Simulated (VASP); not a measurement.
Method: HSE06 screened hybrid, VASP's PBE PAW potentials (set 64) (plane waves; VASP).

Input for VASP

### INCAR
```
SYSTEM = BSi62
PREC = Normal
ENCUT = 400
EDIFF = 1E-5
NELM = 50
ALGO = Normal
LREAL = Auto
LASPH = .TRUE.
ISMEAR = 0
SIGMA = 0.05
GGA = PE
LWAVE = .FALSE.
LCHARG = .FALSE.
NELMIN = 4
ISYM = 0
ISPIN = 2
NUPDOWN = 3
MAGMOM = 63*0.0476
LORBIT = 10
HFSCREEN = 0.2
AEXX = 0.25
LHFCALC = .TRUE.
PRECFOCK = Fast
ISIF = 0
```

**POSCAR**
```
BSi62
1
   10.9370747000     0.0000000000     0.0000000000
    0.0000000000    10.9370747000     0.0000000000
    0.0000000000     0.0000000000    10.9370747000
Si B
62 1
Direct
  0.5007682988   0.9988492897   0.9987480061
  0.6242507848   0.1251313734   0.1251128821
  0.7505454732   0.2495192710   0.9999655797
  0.8751390362   0.3757559866   0.1249487011
  0.7505982453   0.0000507669   0.2495441560
  0.8750272879   0.1251221257   0.3758371038
  0.0004142866   0.9997647091   0.9996906426
  0.1257223477   0.1251743063   0.1249974483
  0.2516682503   0.2509644976   0.0006152621
  0.3781478107   0.3738757498   0.1274699215
  0.5010246491   0.4991456840   0.0000561373
  0.6262909766   0.6225690767   0.1270018789
  0.7494448740   0.7490032491   0.0003698827
  0.8751978409   0.8745450513   0.1251710589
  0.2514016311   0.0005469766   0.2507480817
  0.3778187462   0.1272382501   0.3737544262
  0.5055044376   0.2520918294   0.2523008066
  0.7482469719   0.4953091884   0.2514901815
  0.8727146233   0.6222064227   0.3738970407
  0.5009951171   0.0001354989   0.4990366260
  0.6261438823   0.1274278553   0.6220998356
  0.7482300485   0.2520845977   0.4950214650
  0.8729026533   0.3738703532   0.6224134695
  0.7492425323   0.0006129810   0.7484354066
  0.8749281470   0.1249959824   0.8744226550
  0.0014074076   0.4993537949   0.9987817144
  0.1264802205   0.6237549776   0.1272662030
  0.2501758689   0.7499483359   0.0011991425
  0.3763756017   0.8735969003   0.1272028713
  0.0001452260   0.2495615465   0.2494983653
  0.1258294744   0.3747405400   0.3746905794
  0.2551070039   0.4997916921   0.2537015407
  0.3858467701   0.6143649370   0.3883827193
  0.5004380557   0.7451481545   0.2536652854
  0.6253862910   0.8743258618   0.3747499318
  0.0012969932   0.9987994415   0.4993222059
  0.1264691717   0.1272445655   0.6237656932
  0.2550066198   0.2536702664   0.4996804019
  0.3858287487   0.3883659365   0.6141858364
  0.6116537161   0.6143387536   0.6143743742
  0.7463490503   0.7450699001   0.4997739883
  0.8729180131   0.8735528292   0.6237313831
  0.2502429044   0.0012342280   0.7499562692
  0.3763746081   0.1272951031   0.8736262150
  0.5003797085   0.2538112459   0.7451086998
  0.6254208494   0.3747972057   0.8742848771
  0.7464406388   0.4998143099   0.7450802585
  0.8729881372   0.6238201004   0.8735587612
  0.9995647963   0.7486108030   0.2509298925
  0.1269738400   0.8731863155   0.3745362178
  0.9999761435   0.4990489178   0.4990894990
  0.1245545340   0.6251877151   0.6250158606
  0.2521581094   0.7481091572   0.5002664361
  0.3750270312   0.8756165895   0.6251762513
  0.9996918771   0.2508710785   0.7488049224
  0.1271785156   0.3745899233   0.8731796346
  0.2521084775   0.5003149022   0.7478674381
  0.3749120922   0.6250848102   0.8755308931
  0.4998286636   0.7480342412   0.7480996636
  0.6256187844   0.8733295161   0.8730671790
  0.9990932939   0.7500383091   0.7499368302
  0.1251864652   0.8750421315   0.8750071081
  0.4730273440   0.5271118907   0.5270922008
```

**KPOINTS**
```
Regular mesh
0
G
  1 1 1
0 0 0
```

POTCAR, in this order: Si B (PBE.64 set). Program: vasp_gam. Read from the step before: WAVECAR.

The total moment is held at 3 μB (NUPDOWN), a high-spin state of the neutral defect that needn't be its ground state. The supercell is sampled at Γ alone, which is coarse: total energies, pressure and levels can be off, energies of defects by several tenths of an eV.

**Question.** What does the run give for the energy per atom (σ→0) and largest force?

**Answer.** 
```yaml
energy per atom (σ→0): -6.144 eV/atom
largest_force: 0.335 eV/Å
```

### OSZICAR
```
...
DAV:   4    -0.387059216576E+03   -0.54527E-02   -0.77510E-03   700   0.167E-01    0.428E+00
DAV:   5    -0.387070895548E+03   -0.11679E-01   -0.10290E-02   708   0.191E-01    0.246E+00
DAV:   6    -0.387070841441E+03    0.54107E-04   -0.58145E-03   692   0.139E-01    0.139E+00
DAV:   7    -0.387070439022E+03    0.40242E-03   -0.15083E-03   700   0.731E-02    0.786E-01
DAV:   8    -0.387070328452E+03    0.11057E-03   -0.31743E-04   700   0.322E-02    0.447E-01
DAV:   9    -0.387070305105E+03    0.23347E-04   -0.98123E-05   708   0.149E-02    0.255E-01
DAV:  10    -0.387070303890E+03    0.12143E-05   -0.41232E-05   396   0.726E-03
   1 F= -.38707030E+03 E0= -.38707021E+03  d E =-.194120E-03  mag=     3.0000
```

The cell is a supercell with a defect, built from Si (diamond): B_Si-vac_Si. The cell's shape comes from a PBE relaxation.
